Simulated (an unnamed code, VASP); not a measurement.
# TiSi: VASP beside the unnamed code

Aim: how closely do two programs agree when they are given the same cell, functional and k mesh? The cell is generated by rule, not measured, and may not be a known phase. The cell is taken from a series of runs on this material, whose earlier steps may have relaxed, scaled, displaced or heated it; both programs get it as it stands.

Calculated with the unnamed code; plane waves, with VASP 6.6.1 beside it; PBEsol.

The structure was built from a prototype and need not be the compound's stable phase.

## Step 1: The structure

The structure is cubic, space group Fm-3m (No. 225). The conventional cell has a = 5.037 Å, b = 5.037 Å, c = 5.037 Å, α = 90.00°, β = 90.00°, γ = 90.00°. Nearest to Ti lie 6 Si at 2.52 Å. Nearest to Si lie 6 Ti at 2.52 Å. Farther neighbours are not listed.

## Step 2: VASP: zone-centre phonons, PBEsol

Second derivatives magnify differences that forces hide, and they need a tight electronic threshold.

Lines of VASP's logs that name or quote its potential files are left out.

File INCAR:

```
SYSTEM = TiSi
PREC = Accurate
ENCUT = 500
EDIFF = 1E-08
NELM = 120
ISMEAR = 1
SIGMA = 0.15
LREAL = .FALSE.
ALGO = Normal
GGA = PS
NBANDS = 14
LASPH = .TRUE.
LORBIT = 11
LWAVE = .FALSE.
LCHARG = .FALSE.
ISIF = 2
IBRION = 8
GGA_COMPAT = .FALSE.
KPAR = 2
```

File POSCAR:

```
TiSi
1.0
    0.0000000000      2.5186572446      2.5186572446
    2.5186572446      0.0000000000      2.5186572446
    2.5186572446      2.5186572446      0.0000000000
Ti Si
1 1
Direct
    0.0000000000      0.0000000000      0.0000000000
    0.5000000000      0.5000000000      0.5000000000
```

File KPOINTS:

```
Automatic mesh
0
Gamma
12 12 12
0 0 0
```

The projector-augmented-wave data sets are Ti_sv and Si (PBE family, release 64).

Command:

```console
$ mpirun -np 2 vasp_std
```

Numbers of over 12 decimals in the logs are rounded to 6 here.

Log:

```text
[banner, memory and clock lines left out]
running    2 mpi-ranks, on    1 nodes
 distrk:  each k-point on    1 cores,    2 groups
 distr:  one band on    1 cores,    1 groups

 POSCAR found type information on POSCAR TiSi
 POSCAR found :  2 types and       2 ions
|                                                                             |
|               ----> ADVICE to this user running VASP <----                  |
|                                                                             |
|     You enforced a specific xc type in the INCAR file but a different       |
|     [... a line on the potential file left out ...]
|     I HOPE YOU KNOW WHAT YOU ARE DOING!                                     |
|                                                                             |

 LDA part: xc-table for (Slater+PW92), standard interpolation
 POSCAR, INCAR and KPOINTS ok, starting setup
 FFT: planning ... GRIDC
 FFT: planning ... GRID_SOFT
 FFT: planning ... GRID
 WAVECAR not read
 entering main loop
       N       E                     dE             d eps       ncg     rms          rms(c)
DAV:   1     0.107304038217E+03    0.10730E+03   -0.76494E+03  2016   0.119E+03
DAV:   2    -0.109710234363E+02   -0.11828E+03   -0.11280E+03  2106   0.313E+02
DAV:   3    -0.173088051246E+02   -0.63378E+01   -0.61951E+01  3108   0.705E+01
DAV:   4    -0.174987548531E+02   -0.18995E+00   -0.18967E+00  2308   0.111E+01
DAV:   5    -0.175053729080E+02   -0.66181E-02   -0.66177E-02  2980   0.188E+00    0.126E+01
DAV:   6    -0.152147902681E+02    0.22906E+01   -0.90876E+00  2502   0.394E+01    0.421E+00
DAV:   7    -0.150717611122E+02    0.14303E+00   -0.15634E+00  2280   0.150E+01    0.293E+00
DAV:   8    -0.151152054854E+02   -0.43444E-01   -0.27266E-01  2380   0.679E+00    0.212E+00
DAV:   9    -0.150593859744E+02    0.55820E-01   -0.10977E-01  2286   0.459E+00    0.384E-01
DAV:  10    -0.150596344992E+02   -0.24852E-03   -0.36471E-03  2376   0.529E-01    0.402E-01
DAV:  11    -0.150596976656E+02   -0.63166E-04   -0.73962E-04  2552   0.346E-01    0.659E-01
DAV:  12    -0.150594878723E+02    0.20979E-03   -0.66154E-04  2160   0.225E-01    0.219E-01
DAV:  13    -0.150594943775E+02   -0.65052E-05   -0.29927E-05  2494   0.476E-02    0.135E-01
DAV:  14    -0.150594926695E+02    0.17080E-05   -0.14740E-06  2256   0.135E-02    0.113E-01
DAV:  15    -0.150594833534E+02    0.93160E-05   -0.22198E-05  2398   0.590E-02    0.325E-02
DAV:  16    -0.150594829480E+02    0.40545E-06   -0.16660E-06  2698   0.119E-02    0.170E-02
DAV:  17    -0.150594828135E+02    0.13453E-06   -0.48333E-07  2466   0.927E-03    0.962E-03
DAV:  18    -0.150594829475E+02   -0.13405E-06   -0.90207E-08  2540   0.282E-03    0.371E-03
DAV:  19    -0.150594829542E+02   -0.67337E-08   -0.25107E-09  1074   0.450E-04
   1 F= -.15059483E+02 E0= -.15059524E+02  d E =0.122493E-03
 Linear response reoptimize wavefunctions to high precision
DAV:   1    -0.150594830204E+02   -0.66130E-07   -0.21778E-08  2504   0.181E-03
DAV:   2    -0.150594830205E+02   -0.84128E-10   -0.10412E-09  1462   0.289E-04
DAV:   3    -0.150594830205E+02   -0.26830E-10   -0.70690E-11  1026   0.734E-05
 Linear response DOF=           2
 Linear response progress:
  Degree of freedom:   1/  2
       N       E                     dE             d eps       ncg     rms          rms(c)
RMM:   1    -0.714803828345E+00   -0.71480E+00    0.10632E+01  4622   0.143E+02
RMM:   2    -0.670851701967E+00    0.43952E-01   -0.41684E-01  7808   0.557E+00    0.194E-01
RMM:   3    -0.666381589417E+00    0.44701E-02   -0.16724E-02  8901   0.120E+00    0.102E-01
RMM:   4    -0.666025037047E+00    0.35655E-03   -0.97541E-03  9946   0.554E-01    0.296E-02
RMM:   5    -0.667190366846E+00   -0.11653E-02   -0.12988E-03  9813   0.198E-01    0.105E-02
RMM:   6    -0.667317810614E+00   -0.12744E-03   -0.31544E-04 10472   0.841E-02    0.826E-03
RMM:   7    -0.667727963816E+00   -0.41015E-03   -0.39177E-05  9276   0.375E-02    0.316E-03
RMM:   8    -0.667633888307E+00    0.94076E-04   -0.14271E-05 10227   0.177E-02    0.830E-04
RMM:   9    -0.667638416537E+00   -0.45282E-05   -0.45386E-06 10636   0.819E-03    0.480E-04
RMM:  10    -0.667652076473E+00   -0.13660E-04   -0.14482E-06 10500   0.421E-03    0.225E-04
RMM:  11    -0.667658154463E+00   -0.60780E-05   -0.10236E-06 10404   0.234E-03    0.134E-04
RMM:  12    -0.667662999461E+00   -0.48450E-05   -0.76260E-07  9990   0.141E-03    0.299E-05
RMM:  13    -0.667663293196E+00   -0.29374E-06   -0.52883E-07 11166   0.902E-04    0.388E-05
RMM:  14    -0.667665421837E+00   -0.21286E-05   -0.42467E-07  9359   0.650E-04    0.107E-05
RMM:  15    -0.667664936370E+00    0.48547E-06   -0.28490E-07 10230   0.476E-04    0.680E-06
RMM:  16    -0.667664833150E+00    0.10322E-06   -0.23938E-07 10673   0.365E-04    0.118E-05
RMM:  17    -0.667664941896E+00   -0.10875E-06   -0.17950E-07  9886   0.295E-04    0.115E-05
RMM:  18    -0.667664942317E+00   -0.42148E-09   -0.15108E-07 10181   0.239E-04    0.130E-05
RMM:  19    -0.667664940018E+00    0.22992E-08   -0.10898E-07  7409   0.199E-04    0.142E-05
RMM:  20    -0.667664963266E+00   -0.23248E-07   -0.85791E-08  7098   0.169E-04    0.149E-05
RMM:  21    -0.667665008124E+00   -0.44858E-07   -0.65334E-08  8219   0.145E-04    0.148E-05
 first order change of Fermi-energy   0.54360E-03
 force on displaced ion       1 direction 1 : -11.054   0.000   0.000
 Linear response progress:
  Degree of freedom:   2/  2
       N       E                     dE             d eps       ncg     rms          rms(c)
RMM:   1    -0.189606989105E-01   -0.18961E-01   -0.88920E-03  9054   0.146E+00
RMM:   2    -0.167296021324E-01    0.22311E-02   -0.23925E-03  9281   0.296E-01    0.621E-02
RMM:   3    -0.169503589095E-01   -0.22076E-03   -0.39671E-04  9594   0.123E-01    0.337E-02
RMM:   4    -0.172641208520E-01   -0.31376E-03   -0.14496E-04  9657   0.705E-02    0.702E-03
RMM:   5    -0.172652101815E-01   -0.10893E-05   -0.23961E-05 10438   0.284E-02    0.279E-03
RMM:   6    -0.172863980739E-01   -0.21188E-04   -0.51045E-06 10567   0.125E-02    0.660E-04
RMM:   7    -0.172842693527E-01    0.21287E-05   -0.11964E-06 10505   0.559E-03    0.305E-04
RMM:   8    -0.172839356541E-01    0.33370E-06   -0.25390E-07 10474   0.279E-03    0.178E-04
RMM:   9    -0.172840559686E-01   -0.12031E-06   -0.11447E-07 10964   0.140E-03    0.135E-04
RMM:  10    -0.172838393022E-01    0.21667E-06   -0.28635E-07  9900   0.773E-04    0.454E-05
RMM:  11    -0.172839076554E-01   -0.68353E-07   -0.38830E-07 10627   0.385E-04    0.159E-05
RMM:  12    -0.172838668926E-01    0.40763E-07   -0.19254E-07 11281   0.188E-04    0.848E-06
RMM:  13    -0.172838866443E-01   -0.19752E-07   -0.15069E-07 10674   0.912E-05    0.111E-06
RMM:  14    -0.172838879446E-01   -0.13003E-08   -0.48864E-08 11179   0.472E-05    0.364E-06
 first order change of Fermi-energy   0.63622E-03
 force on displaced ion       2 direction 1 : -11.041   0.000   0.000
 Linear response finished
```

Hardware: 2 MPI ranks of Intel Xeon at 3.10GHz (Skylake/Cascade Lake), shared host.

OUTCAR, selected parts (step 2):

```text
ion  position               nearest neighbor table
   1  0.000  0.000  0.000-   2 2.52   2 2.52   2 2.52   2 2.52   2 2.52   2 2.52
   2  0.500  0.500  0.500-   1 2.52   1 2.52   1 2.52   1 2.52   1 2.52   1 2.52

  LATTYP: Found a face centered cubic cell.
 ALAT       =     5.0373144892

 Subroutine GETGRP returns: Found 48 space group operations
 (whereof 48 operations were pure point group operations)

The static configuration has the point symmetry O_h .

 Found     72 irreducible k-points:

   k-points           NKPTS =     72   k-points in BZ     NKDIM =     72   number of bands    NBANDS=     14

   dimension x,y,z NGX =    28 NGY =   28 NGZ =   28
   dimension x,y,z NGXF=    56 NGYF=   56 NGZF=   56

   ENCUT  =  500.0 eV  36.75 Ry    6.06 a.u.   6.49  6.49  6.49*2*pi/ulx,y,z

   NELECT =      16.0000    total number of electrons

 k-points in reciprocal lattice and weights: Automatic mesh
   0.00000000  0.00000000  0.00000000       0.001
   0.08333333  0.00000000  0.00000000       0.005
   0.16666667  0.00000000  0.00000000       0.005
   0.25000000  0.00000000  0.00000000       0.005
   0.33333333  0.00000000  0.00000000       0.005
   0.41666667  0.00000000  0.00000000       0.005
   0.50000000  0.00000000  0.00000000       0.002
   0.08333333  0.08333333  0.00000000       0.003
   0.16666667  0.08333333  0.00000000       0.014
[...]
-0.33333333  0.50000000  0.16666667       0.007
  -0.25000000  0.50000000  0.25000000       0.003

 average (electrostatic) potential at core
       1 -72.0158       2 -79.7902

  Total        0.0201217      0.0201217      0.0201217     -0.0000000      0.0000000     -0.0000000
  in kB        1.0088757      1.0088757      1.0088757     -0.0000000      0.0000000     -0.0000000
  external PRESSURE =       1.0088757 kB  Pullay stress =       0.0000000 kB

  energy-cutoff  :      500.00
  volume of cell :       31.95
      direct lattice vectors                 reciprocal lattice vectors
     0.000000000  2.518657245  2.518657245    -0.198518477  0.198518477  0.198518477
     2.518657245  0.000000000  2.518657245     0.198518477 -0.198518477  0.198518477
     2.518657245  2.518657245  0.000000000     0.198518477  0.198518477 -0.198518477

 POSITION                                       TOTAL-FORCE (eV/Angst)
 -----------------------------------------------------------------------------------
      0.00000      0.00000      0.00000        -0.000000     -0.000000     -0.000000
      2.51866      2.51866      2.51866         0.000000      0.000000      0.000000
 -----------------------------------------------------------------------------------
    total drift:                               -0.000000      0.000000      0.000000

 Eigenvectors and eigenvalues of the dynamical matrix
 ----------------------------------------------------

   1 f  =   12.349087 THz    77.591602 2PiTHz  411.921203 cm-1    51.071697 meV
             X         Y         Z           dx          dy          dz
      0.000000  0.000000  0.000000    -0.608267    0.000000    0.000000
      2.518657  2.518657  2.518657     0.793733    0.000000    0.000000

   2 f  =   12.349087 THz    77.591602 2PiTHz  411.921203 cm-1    51.071697 meV
             X         Y         Z           dx          dy          dz
      0.000000  0.000000  0.000000     0.000000   -0.608267    0.000000
      2.518657  2.518657  2.518657     0.000000    0.793733    0.000000

   3 f  =   12.349087 THz    77.591602 2PiTHz  411.921203 cm-1    51.071697 meV
             X         Y         Z           dx          dy          dz
      0.000000  0.000000  0.000000     0.000000    0.000000   -0.608267
      2.518657  2.518657  2.518657     0.000000    0.000000    0.793733

   4 f/i=    0.003567 THz     0.022411 2PiTHz    0.118976 cm-1     0.014751 meV
             X         Y         Z           dx          dy          dz
      0.000000  0.000000  0.000000     0.000000    0.793733    0.000000
      2.518657  2.518657  2.518657     0.000000    0.608267    0.000000

   5 f/i=    0.003567 THz     0.022411 2PiTHz    0.118976 cm-1     0.014751 meV
             X         Y         Z           dx          dy          dz
      0.000000  0.000000  0.000000    -0.793733    0.000000    0.000000
      2.518657  2.518657  2.518657    -0.608267    0.000000    0.000000

   6 f/i=    0.003567 THz     0.022411 2PiTHz    0.118976 cm-1     0.014751 meV
             X         Y         Z           dx          dy          dz
      0.000000  0.000000  0.000000     0.000000    0.000000    0.793733
      2.518657  2.518657  2.518657     0.000000    0.000000    0.608267

 ELASTIC MODULI CONTR FROM IONIC RELAXATION (kBar)
 Direction    XX          YY          ZZ          XY          YZ          ZX
 --------------------------------------------------------------------------------
 XX           0.0000      0.0000      0.0000      0.0000      0.0000      0.0000
 YY           0.0000      0.0000      0.0000      0.0000      0.0000      0.0000
 ZZ           0.0000      0.0000      0.0000      0.0000      0.0000      0.0000
 XY           0.0000      0.0000      0.0000      0.0000      0.0000      0.0000
 YZ           0.0000      0.0000      0.0000      0.0000      0.0000      0.0000
 ZX           0.0000      0.0000      0.0000      0.0000      0.0000      0.0000
 --------------------------------------------------------------------------------
```

(Continued in part 2 of 2.)

[Lines on the potential files, build, host, timing and source positions are cut from VASP's logs without a mark.]

[Logs are printed without paths, hosts, clocks, repeated set-up lines and the standing remarks that a program may print on its own settings, such as how far it seeks lower states.]

[Hosts, paths, dates, database ids (printed as entryN), source tags and the programs' standing remarks are cut or masked in the printed files.]

[VASP runs that did not converge can be left out without a line of their own.]
